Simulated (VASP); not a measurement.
Consider the following.

```xyz
8
Lattice="4.4390 0.0000 0.0000 0.0000 4.4390 0.0000 0.0000 0.0000 4.4390" Properties=species:S:1:pos:R:3 pbc="T T T"
Mn     1.6137     0.6057     3.8332
Mn     0.6057     3.8332     1.6137
Mn     3.8332     1.6137     0.6057
Mn     2.8252     2.8252     2.8252
Si     2.9041     3.7544     0.6846
Si     3.7544     0.6846     2.9041
Si     0.6846     2.9041     3.7544
Si     1.5349     1.5349     1.5349
```

These are PBE GGA, VASP's PBE PAW potentials (set 64) (plane waves; VASP) values and carry that method's errors. Numerical set-up: 420 eV cut-off, 11×11×11 Γ-centred mesh shifted by (0.5, 0.5, 0.5), Fermi-Dirac smearing of 0.10 eV, potentials Mn_pv Si.

Energy and stress use the plane-wave basis of the starting cell. The run has a spin-polarised start. Other spin orders were not tried in this run.

Problem. The ions, cell shape and volume are relaxed. Predict the relaxed structure.

Solution. 
```xyz
8
Lattice="4.5108 0.0000 0.0000 0.0000 4.5108 0.0000 0.0000 0.0000 4.5108" Properties=species:S:1:pos:R:3 pbc="T T T"
Mn     1.6382     0.6172     3.8936
Mn     0.6172     3.8936     1.6382
Mn     3.8936     1.6382     0.6172
Mn     2.8725     2.8725     2.8725
Si     2.9536     3.8125     0.6982
Si     3.8125     0.6982     2.9536
Si     0.6982     2.9536     3.8125
Si     1.5572     1.5572     1.5572
```
Space group P2_13 (198), at a tolerance of 0.03 Å. The cell ends with 3.72 μB, on the sites 0.99 0.99 0.99 0.99 -0.05 -0.05 -0.05 -0.05 μB.

Problem. How do energy and volume change from the first to the last step?

Solution. The energy (σ→0) changes by -18.9 meV/atom and the volume by +4.9 %, in 9 ionic steps.

The structure comes from a computed database's MnSi entry, with the cell scaled before the run: it starts compressed, at about 11 GPa, and most of the volume change undoes that. How it stands against other phases isn't given here. This run relaxes it. Symmetry was kept, so distortions that lower it aren't found. The run is one of a series of settings (EDIFF = 1E-09, EDIFFG = -0.005, ENCUT = 420, IBRION = 2, ISIF = 3, NSW = 50, KPOINTS 11×11×11 Γ-centred mesh shifted by (0.5, 0.5, 0.5) against the base run), some of them coarse on purpose.
